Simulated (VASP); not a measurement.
A convergence study with VASP on NiAl (CsCl type): one setting is varied, all else stays as given below, so the limit is that of these other settings. The cell's lengths are 1 % over those of the tabulated start and one atom is moved, so it is off equilibrium.

```xyz
2
Lattice="2.9189 0.0000 0.0000 0.0000 2.9189 0.0000 0.0000 0.0000 2.9189" Properties=species:S:1:pos:R:3 pbc="T T T"
Al     1.4594     1.4594     1.4594
Ni     0.0606     0.0000     0.0000
```

The numbers are results of PBE GGA, VASP's PBE PAW potentials (set 64) (plane waves; VASP 6.6.1), not measurements. The tightest run used: 1000 eV cut-off, 14×14×14 Γ-centred mesh, first-order Methfessel-Paxton smearing of 0.10 eV, potentials Al Ni.

| setting | E (eV/atom) | pressure (GPa) | largest force (eV/Å) | plane waves |
|---|---|---|---|---|
| ENCUT = 150 | -2.5728 | -312.56 | 0.336 | 112 |
| ENCUT = 200 | -5.0280 | -53.55 | 0.256 | 174 |
| ENCUT = 250 | -5.2458 | -8.90 | 0.310 | 251 |

Question: These are the cheaper rows. Estimate the results at ENCUT = 1000, and how far the last row shown lies from them.

Answer: 
```
quantity              tightest run  last row shown is off by
--------------------  ------------  ------------------------
E (eV/atom)                -5.2596                    0.0138
pressure (GPa)               -3.74                     -5.15
largest force (eV/Å)         0.308                     0.001
```

Left out are rungs that failed or repeat a setting and relaxations that didn't move; long series are thinned to 24 rows.

The compound is NiAl in the CsCl type structure. The cell was not relaxed at this level, it is distorted from the ideal structure. The run is not spin-polarised, so no magnetic state was tried. The electron count is odd and the run is not spin-polarised, which forces a metal.
